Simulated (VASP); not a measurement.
Level of theory: optB86b-vdW, VASP's PBE PAW potentials (set 64) (plane waves; VASP 6.6.1).

VASP ran on this input.

File POSCAR:
```
TiN
1
    0.0000000000     2.1150543012     2.1150543012
    2.1150543012     0.0000000000     2.1150543012
    2.1150543012     2.1150543012     0.0000000000
Ti N
1 1
Direct
  0.0000000000   0.0000000000   0.0000000000
  0.5000000000   0.5000000000   0.5000000000
```

File KPOINTS:
```
kpoints
0
gamma
15 15 15
```

### INCAR
```
LMAXMIX = 4   # l cut-off of mixed one-centre charges
LUSE_VDW = .TRUE.
ALGO = Normal
GGA = MK
ENCUT = 520   # plane-wave cut-off (eV)
AGGAC = 0.0
LWAVE = .FALSE.
EDIFF = 1E-7   # SCF stop (eV)
PREC = Accurate
SYSTEM = TiN
LREAL = .FALSE.   # projection in real space or not
PARAM1 = 0.1234
PARAM2 = 1.0
ISMEAR = 1
LASPH = .TRUE.   # aspherical one-centre terms
SIGMA = 0.1   # width (eV)
ISIF = 2
NELM = 100   # most electronic steps
LCHARG = .FALSE.
```

POTCAR, in this order: Ti_sv N (PBE.64 set). Program: vasp_std.

**Question.** What does the run give for the energy per atom (σ→0), band gap (on the k-mesh)?

**Answer.** 
```
Item                                                         Value
------------------------  ----------------------------------------
energy per atom (σ→0)                               -7.912 eV/atom
band gap (on the k-mesh)  none (metal, semimetal or under 0.01 eV)
```

### OSZICAR
```
...
DAV:  10    -0.158256565924E+02    0.35842E-02   -0.71149E-02  3156   0.400E+00    0.559E-01
DAV:  11    -0.158240592139E+02    0.15974E-02   -0.76343E-03  3264   0.127E+00    0.126E-01
DAV:  12    -0.158239832528E+02    0.75961E-04   -0.92757E-04  3996   0.474E-01    0.381E-02
DAV:  13    -0.158239746294E+02    0.86234E-05   -0.11829E-04  3632   0.160E-01    0.111E-02
DAV:  14    -0.158239749508E+02   -0.32136E-06   -0.56480E-06  3356   0.285E-02    0.238E-03
DAV:  15    -0.158239748480E+02    0.10282E-06   -0.60065E-07  3464   0.971E-03    0.128E-03
DAV:  16    -0.158239748666E+02   -0.18670E-07   -0.58544E-08  1560   0.306E-03
   1 F= -.15823975E+02 E0= -.15824090E+02  d E =0.344034E-03
```

The compound is TiN in the rock salt structure. It was relaxed first. The electron count is odd and the run is not spin-polarised, which forces a metal.
